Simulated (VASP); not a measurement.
# Rb2PdC2 (Ibam) in VASP: single point with PBEsol

Aim: the single point of Rb2PdC2 with PBEsol.

Program: VASP 6.6.1. These are calculated values, not measurements. Logs are shortened: lines on timing, memory, paths and dates and some standing lists are left out, and cuts for length are marked.

### 1 The cell of the first run

The structure is orthorhombic, space group Ibam (No. 72). The conventional cell has a = 6.849 Å, b = 11.367 Å, c = 5.688 Å, α = 90.00°, β = 90.00°, γ = 90.00°. Within 4.3 Å of Rb (site symmetry m) lie 6 C at 3.00 to 3.71 Å and 7 Rb at 3.38 to 4.02 Å and 4 Pd at 3.39 to 4.25 Å. Within 2.7 Å of Pd (site symmetry 222) lie 4 C at 2.01 Å. Within 2.7 Å of C (site symmetry m) lie 2 Pd at 2.01 Å.

### 2 Single point, PBEsol

INCAR

```
ALGO = Normal
EDIFF = 1E-6
ENCUT = 600
GGA = PS
GGA_COMPAT = F
ISIF = 2
ISMEAR = -1
LASPH = T
LCHARG = T
LELF = T
LREAL = F
LVHAR = T
LWAVE = F
NBANDS = 47
NELM = 120
PREC = Accurate
SIGMA = 0.03
```

KPOINTS

```
k-points
0
Gamma
  4 4 4
```

POSCAR

```
Rb2PdC2
1.0
   -3.4246396461      5.6834166894      2.8439019869
    3.4246396461     -5.6834166894      2.8439019869
    3.4246396461      5.6834166894     -2.8439019869
Rb Pd C
4 2 4
Direct
    0.3429772558      0.8661420185      0.2091192743
    0.6570227442      0.1338579815      0.7908807257
    0.8429772558      0.6338579815      0.4768352373
    0.1570227442      0.3661420185      0.5231647627
    0.7500000000      0.7500000000      0.0000000000
    0.2500000000      0.2500000000      0.0000000000
    0.4204229997      0.3403858252      0.7608088248
    0.5795770003      0.6596141748      0.2391911752
    0.0795770003      0.8403858252      0.9199628255
    0.9204229997      0.1596141748      0.0800371745
```

Potentials or basis: VASP PAW PBE potentials, release 64 (Rb_sv, Pd, C).

The run is started by

```sh
cat potpaw_PBE.64/Rb_sv/POTCAR potpaw_PBE.64/Pd/POTCAR potpaw_PBE.64/C/POTCAR > POTCAR
mpirun -np 1 vasp_std > vasp.out
```

OUTCAR:

```text
EDIFF = 1E-6
   ENCUT = 600
   GGA = PS
   ISIF = 2
   ISMEAR = -1
   LASPH = T
   LREAL = F
   NELM = 120
   PREC = Accurate

 ion  position               nearest neighbor table
   1  0.343  0.866  0.209-   9 3.00   8 3.04  10 3.30  10 3.30   7 3.37   3 3.38   3 3.38   5 3.39
                             6 3.39   7 3.71   2 3.88   2 3.88   2 4.01   4 4.02   4 4.02   5 4.25
   2  0.657  0.134  0.791-  10 3.00   7 3.04   9 3.30   9 3.30   8 3.37   4 3.38   4 3.38   6 3.39
                             5 3.39   8 3.71   1 3.88   1 3.88   1 4.01   3 4.02   3 4.02   6 4.25
   3  0.843  0.634  0.477-   8 3.00   9 3.04   7 3.30   7 3.30  10 3.37   1 3.38   1 3.38   5 3.39
                             6 3.39  10 3.71   4 3.88   4 3.88   4 4.01   2 4.02   2 4.02   6 4.25
   4  0.157  0.366  0.523-   7 3.00  10 3.04   8 3.30   8 3.30   9 3.37   2 3.38   2 3.38   6 3.39
                             5 3.39   9 3.71   3 3.88   3 3.88   3 4.01   1 4.02   1 4.02   6 4.25
   5  0.750  0.750  0.000-   9 2.01  10 2.01   7 2.01   8 2.01   6 2.84   6 2.84   3 3.39   1 3.39
                             2 3.39   4 3.39   3 4.25   1 4.25   4 4.25   2 4.25
   6  0.250  0.250  0.000-   9 2.01  10 2.01   8 2.01   7 2.01   5 2.84   5 2.84   4 3.39   2 3.39
                             3 3.39   1 3.39   3 4.25   4 4.25   2 4.25   1 4.25
   7  0.420  0.340  0.761-   5 2.01   6 2.01   4 3.00   2 3.04   3 3.30   3 3.30   1 3.37   1 3.71

   8  0.580  0.660  0.239-   6 2.01   5 2.01   3 3.00   1 3.04   4 3.30   4 3.30   2 3.37   2 3.71

   9  0.080  0.840  0.920-   5 2.01   6 2.01   1 3.00   3 3.04   2 3.30   2 3.30   4 3.37   4 3.71

  10  0.920  0.160  0.080-   5 2.01   6 2.01   2 3.00   4 3.04   1 3.30   1 3.30   3 3.37   3 3.71

  LATTYP: Found a body centered orthorhombic cell.
 ALAT       =     5.6878039738
 B/A-ratio  =     1.2042045267
 C/A-ratio  =     1.9984573011

  Lattice vectors:

 A1 = (   3.4246396461,   5.6834166894,  -2.8439019869)
 A2 = (  -3.4246396461,   5.6834166894,   2.8439019869)
 A3 = (   3.4246396461,  -5.6834166894,   2.8439019869)

Analysis of symmetry for initial positions (statically):
=====================================================================
 Subroutine PRICEL returns:
 Original cell was already a primitive cell.

 Routine SETGRP: Setting up the symmetry group for a
 body centered orthorhombic supercell.

 Subroutine GETGRP returns: Found  8 space group operations
 (whereof  4 operations were pure point group operations)
 out of a pool of  8 trial point group operations.

The static configuration has the point symmetry C_2h.
 The point group associated with its full space group is D_2h.

Analysis of symmetry for dynamics (positions and initial velocities):
=====================================================================
 Subroutine PRICEL returns:
 Original cell was already a primitive cell.

 Routine SETGRP: Setting up the symmetry group for a
 body centered orthorhombic supercell.

 Subroutine GETGRP returns: Found  8 space group operations
 (whereof  4 operations were pure point group operations)
 out of a pool of  8 trial point group operations.

The dynamic configuration has the point symmetry C_2h.
 The point group associated with its full space group is D_2h.

 Subroutine INISYM returns: Found  8 space group operations
 (whereof  4 operations are pure point group operations),
 and found     1 'primitive' translations

----------------------------------------------------------------------------------------

                                     Primitive cell

  volume of cell :     221.4109

  direct lattice vectors                    reciprocal lattice vectors
    -3.424639646  5.683416689  2.843901987     0.000000000  0.087975249  0.175814779
     3.424639646 -5.683416689  2.843901987     0.146000763  0.000000000  0.175814779
     3.424639646  5.683416689 -2.843901987     0.146000763  0.087975249  0.000000000

  length of vectors
     7.219221598  7.219221598  7.219221598     0.196597256  0.228532403  0.170457816

  position of ions in fractional coordinates (direct lattice)
     0.342977256  0.866142018  0.209119274
     0.657022744  0.133857982  0.790880726
     0.842977256  0.633857982  0.476835237
     0.157022744  0.366142018  0.523164763
     0.750000000  0.750000000  0.000000000
     0.250000000  0.250000000  0.000000000
     0.420423000  0.340385825  0.760808825
     0.579577000  0.659614175  0.239191175
     0.079577000  0.840385825  0.919962826
     0.920423000  0.159614175  0.080037174

  ion indices of the primitive-cell ions
   primitive index   ion index
                 1           1
                 2           2
                 3           3
                 4           4
                 5           5
                 6           6
                 7           7
                 8           8
                 9           9
                10          10

----------------------------------------------------------------------------------------

 KPOINTS: k-points

Automatic generation of k-mesh.
 Grid dimensions read from file:
 generate k-points for:    4    4    4

 Generating k-lattice:

  Cartesian coordinates                     Fractional coordinates (reciprocal lattice)
     0.000000000  0.021993812  0.043953695     0.250000000  0.000000000 -0.000000000
     0.036500191  0.000000000  0.043953695     0.000000000  0.250000000  0.000000000
     0.036500191  0.021993812  0.000000000    -0.000000000  0.000000000  0.250000000

  Length of vectors
     0.049149314  0.057133101  0.042614454

  Shift w.r.t. Gamma in fractional coordinates (k-lattice)
     0.000000000  0.000000000  0.000000000

 Subroutine IBZKPT returns following result:
 ===========================================

 Found     18 irreducible k-points:

 Following reciprocal coordinates:
            Coordinates               Weight
  0.000000  0.000000  0.000000      1.000000
  0.250000  0.000000  0.000000      4.000000
  0.500000  0.000000  0.000000      2.000000
  0.000000  0.250000  0.000000      4.000000
  0.250000  0.250000  0.000000      8.000000
  0.500000  0.250000 -0.000000      8.000000
[... 10 lines left out ...]
 -0.250000 -0.250000  0.250000      2.000000
  0.500000  0.500000  0.500000      1.000000
   k-points           NKPTS =     18   k-points in BZ     NKDIM =     18   number of bands    NBANDS=     47
   number of dos      NEDOS =    301   number of ions     NIONS =     10
   total plane-waves  NPLWV = 216000
   dimension x,y,z NGX =    60 NGY =   60 NGZ =   60
   dimension x,y,z NGXF=   120 NGYF=  120 NGZF=  120
   ions per type =               4   2   4
   NGX,Y,Z   is equivalent  to a cutoff of  13.82, 13.82, 13.82 a.u.
   NGXF,Y,Z  is equivalent  to a cutoff of  27.63, 27.63, 27.63 a.u.
 SYSTEM =  unknown system
   PREC   = accura    normal or accurate (medium, high low for compatibility)
   ISTART =      0    job   : 0-new  1-cont  2-samecut
   ICHARG =      2    charge: 1-file 2-atom 10-const
   ISPIN  =      1    spin polarized calculation?
   LNONCOLLINEAR =      F non collinear calculations
   LSORBIT =      F    spin-orbit coupling
   LASPH  =      T    aspherical Exc in radial PAW
   ENCUT  =  600.0 eV  44.10 Ry    6.64 a.u.  14.42 14.42 14.42*2*pi/ulx,y,z
   NELM   =    120;   NELMIN=  2; NELMDL= -5     # of ELM steps
   EDIFF  = 0.1E-05   stopping-criterion for ELM
   LREAL  =      F    real-space projection
   EDIFFG = 0.1E-04   stopping-criterion for IOM
   NSW    =      0    number of steps for IOM
   IBRION =     -1    ionic relax: 0-MD 1-quasi-New 2-CG
   NFREE  =      0    steps in history (QN), initial steepest desc. (CG)
   ISIF   =      2    stress and relaxation
   ISYM   =      2    0-nonsym 1-usesym 2-fastsym
   POTIM  = 0.5000    time-step for ionic-motion
   TEBEG  =    0.0;   TEEND  =   0.0 temperature during run
   PSTRESS=    0.0 pullay stress
   NELECT =      72.0000    total number of electrons
   NUPDOWN=      -1.0000    fix difference up-down
   EMIN   =  10.00;   EMAX   =-10.00  energy-range for DOS
   EFERMI =   0.00;   METHOD = LEGACY
   ISMEAR =    -1;   SIGMA  =   0.03  broadening in eV -4-tet -1-fermi 0-gaus
   EFERMI_NEDOS =   21; number of points for ismear=-14 and -15
   IALGO  =     38    algorithm
   IMIX   =      4    mixing-type and parameters
     AMIX     =   0.40;   BMIX     =  1.00
     AMIX_MAG =   1.60;   BMIX_MAG =  1.00
  volume/ion in A,a.u.               =      22.14       149.42
  Fermi-wavevector in a.u.,A,eV,Ry     =   1.125778  2.127411 17.243691  1.267376
  Thomas-Fermi vector in A             =   2.262456
   LORBIT       =      0    0 simple, 1 ext, 2 COOP (PROOUT), +10 PAW based schemes
   GGA     = PS    functional components
   LHFCALC =     F    Hartree Fock is set to
   AEXX    =    0.0000 exact exchange contribution
   IVDW    =     0    specifies the selected vdW correction
   LEPSILON=     F    determine dielectric tensor
   LRPA    =     F    only Hartree local field effects (RPA)
 non-spin polarized calculation
  energy-cutoff  :      600.00
  volume of cell :      221.41
 maximum number of plane-waves:      7421
 NGX is ok and might be reduce to    60
   NGX = 29   NGY = 29   NGZ = 29

 number of electron      71.9999998 magnetization

 Free energy of the ion-electron system (eV)
  ---------------------------------------------------
  ext. energy  EPLUGINS =         0.00000000
  ---------------------------------------------------
  free energy    TOTEN  =       -43.15110689 eV

  energy without entropy =      -43.12947066  energy(sigma->0) =      -43.14028877

 E-fermi :   3.5050     XC(G=0):  -9.2424

 val. band max:        3.4796884508   @ k =   0.5000   0.5000   0.5000
 cond. band min:       3.5075453347   @ k =   0.5000   0.5000   0.5000
 fundamental gap:      0.0278568839
 Fermi energy:         3.5050375873

 k-point     1 :       0.0000    0.0000    0.0000
  band No.  band energies     occupation
      1     -24.5906      2.00000
      2     -24.5048      2.00000
      3     -24.3915      2.00000
      4     -24.3708      2.00000
      5      -9.3389      2.00000
      6      -9.1372      2.00000
[... 39 lines left out ...]
     46       7.2847      0.00000
     47       7.5942      0.00000
[... 848 lines left out ...]
     46       7.0916      0.00000
     47       7.5596      0.00000

------------------------ aborting loop because EDIFF is reached ----------------------------------------

  FORCE on cell =-STRESS in cart. coord.  units (eV):
  Direction    XX          YY          ZZ          XY          YZ          ZX
  --------------------------------------------------------------------------------------
  -------------------------------------------------------------------------------------
  Total        0.1070621      0.1321365      0.0774414      0.0000000      0.0000000      0.0000000
  in kB        0.7747243      0.9561682      0.5603827      0.0000000      0.0000000      0.0000000
  external PRESSURE =       0.7637584 kB  Pullay stress =       0.0000000 kB

 VOLUME and BASIS-vectors are now :
 -----------------------------------------------------------------------------
  energy-cutoff  :      600.00
  volume of cell :      221.41
      direct lattice vectors                 reciprocal lattice vectors
    -3.424639646  5.683416689  2.843901987     0.000000000  0.087975249  0.175814779
     3.424639646 -5.683416689  2.843901987     0.146000763  0.000000000  0.175814779
     3.424639646  5.683416689 -2.843901987     0.146000763  0.087975249  0.000000000

 POSITION                                       TOTAL-FORCE (eV/Angst)
 -----------------------------------------------------------------------------------
      2.50781     -1.78485      2.84390         0.001483      0.000434      0.000000
      0.91683      7.46827      0.00000        -0.001483     -0.000434     -0.000000
      0.91683      3.89857      2.84390        -0.001483      0.000434      0.000000
      2.50781      1.78485      0.00000         0.001483     -0.000434      0.000000
      0.00000      0.00000      4.26585        -0.000000      0.000000      0.000000
      0.00000      0.00000      1.42195        -0.000000      0.000000      0.000000
      2.33140      4.77888      0.00000        -0.012526     -0.007072     -0.000000
      1.09324      0.90454      2.84390         0.012526      0.007072      0.000000
      5.75604      0.90454      0.00000        -0.012526      0.007072     -0.000000
     -2.33140      4.77888      2.84390         0.012526     -0.007072      0.000000
 -----------------------------------------------------------------------------------
    total drift:                                0.000000      0.000000      0.000000

  FREE ENERGIE OF THE ION-ELECTRON SYSTEM (eV)
  ---------------------------------------------------
  free  energy   TOTEN  =       -43.1511068860 eV

  energy  without entropy=      -43.1294706622  energy(sigma->0) =      -43.14028877
```

It took 13 min on 1 thread of AMD EPYC 7R13, shared host; peak memory 0.57 GiB.

What came out:

* Free energy: -43.1511 eV
* Pressure: 0.1 GPa
* Largest force: 0.014 eV/Å
* Band gap on the k mesh: zero (bands 36 and 37 overlap by 0.93 eV)

Forces in eV/Å, atoms in the order of the input:
```
Rb   0.001  0.000  0.000
Rb  -0.001  0.000  0.000
Rb  -0.001  0.000  0.000
Rb   0.001  0.000  0.000
Pd   0.000  0.000  0.000
Pd   0.000  0.000  0.000
C   -0.013 -0.007  0.000
C    0.013  0.007  0.000
C   -0.013  0.007  0.000
C    0.013 -0.007  0.000
```

Levels at points of the mesh, in eV from the Fermi level:
```
           k point  band 33  band 34  band 35  band 36  band 37  band 38  band 39  band 40
(0.00, 0.00, 0.00)    -1.40    -1.29    -1.20    -0.57    -0.56     0.21     0.77     1.47
(0.50, 0.00, 0.00)    -1.65    -1.65     0.04     0.04     0.53     0.53     1.19     1.19
(0.00, 0.50, 0.00)    -1.77    -1.77     0.06     0.06     0.58     0.58     1.24     1.24
(0.50, 0.50, 0.00)    -1.63    -1.20    -1.07    -0.67    -0.34     0.08     0.39     0.78
(0.50, 0.50, 0.50)    -1.37    -1.00    -0.90    -0.64    -0.10    -0.03     0.00     1.53
```

Caveat: the PAW data sets were made with another functional, which shifts forces and pressure a little.

The gap in the log of VASP goes by the Fermi energy; the results here count the filled bands.